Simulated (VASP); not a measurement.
Method: PBE GGA, VASP's PBE PAW potentials (set 64) (plane waves; VASP).

VASP ran on this input.

**INCAR**
```
SYSTEM = Y
PREC = Accurate
ENCUT = 420
EDIFF = 1E-09
NELM = 100
ALGO = Normal
LREAL = .FALSE.
LASPH = .TRUE.
ISMEAR = 1
SIGMA = 0.2
GGA = PE
LMAXMIX = 4
LWAVE = .FALSE.
LCHARG = .FALSE.
ISIF = 2
ISPIN = 2
LORBIT = 11
```

### KPOINTS
```
Automatic mesh
0
Gamma
 17 17 10
0 0 0
```

**POSCAR**
```
Y
3.7070430
  1.0000000000   0.0000000000   0.0000000000
 -0.5000001349   0.8660255627   0.0000000000
  0.0000000000   0.0000000000   1.6140144584
Y
2
Direct
  0.3333330000   0.6666670000   0.2500000000
  0.6666670000   0.3333330000   0.7500000000
```

POTCAR, in this order: Y_sv (PBE.64 set). Program: vasp_std. The INCAR's line for the spin-polarised start is left out here.

Gaps are read on the run's mesh, which can miss a band edge. The run starts ferromagnetic, with 1 μB on each atom.

Task: Predict the energy per atom (σ→0), cell moment, pressure, band gap (on the k-mesh).

Result: 
| Property | Value |
|---|---|
| energy per atom (σ→0) | -6.401 eV/atom |
| cell moment | 0.87 μB |
| band gap (on the k-mesh) | none (metal, semimetal or under 0.01 eV) |
| pressure | -2.85 GPa |

**OSZICAR**
```
...
DAV:  18    -0.128032288935E+02   -0.91450E-06   -0.42427E-06 13792   0.751E-03    0.438E-03
DAV:  19    -0.128032289736E+02   -0.80088E-07   -0.15902E-07 19952   0.199E-03    0.191E-03
DAV:  20    -0.128032290835E+02   -0.10987E-06   -0.18626E-07 15504   0.180E-03    0.130E-03
DAV:  21    -0.128032290869E+02   -0.33883E-08   -0.66488E-09 15464   0.350E-04    0.777E-04
DAV:  22    -0.128032290882E+02   -0.13115E-08   -0.19635E-09 10072   0.207E-04    0.313E-04
DAV:  23    -0.128032290904E+02   -0.22083E-08   -0.21146E-09 10432   0.170E-04    0.870E-05
DAV:  24    -0.128032290900E+02    0.38608E-09   -0.41787E-10  7880   0.891E-05
   1 F= -.12803229E+02 E0= -.12802596E+02  d E =-.189923E-02  mag=     0.8746
```

The structure comes from a computed database's Y entry; how it stands against other phases isn't given here. The cell was not relaxed at this level and is stretched, as the negative pressure shows. Real yttrium is a paramagnet with no ordered moment: the ferromagnetic moment here belongs to this PBE run in this cell, and no non-magnetic solution was compared with it. The run is one of a series of settings (EDIFF = 1E-09, ENCUT = 420, KPOINTS 17×17×10 Γ-centred mesh against the base run), some of them coarse on purpose.
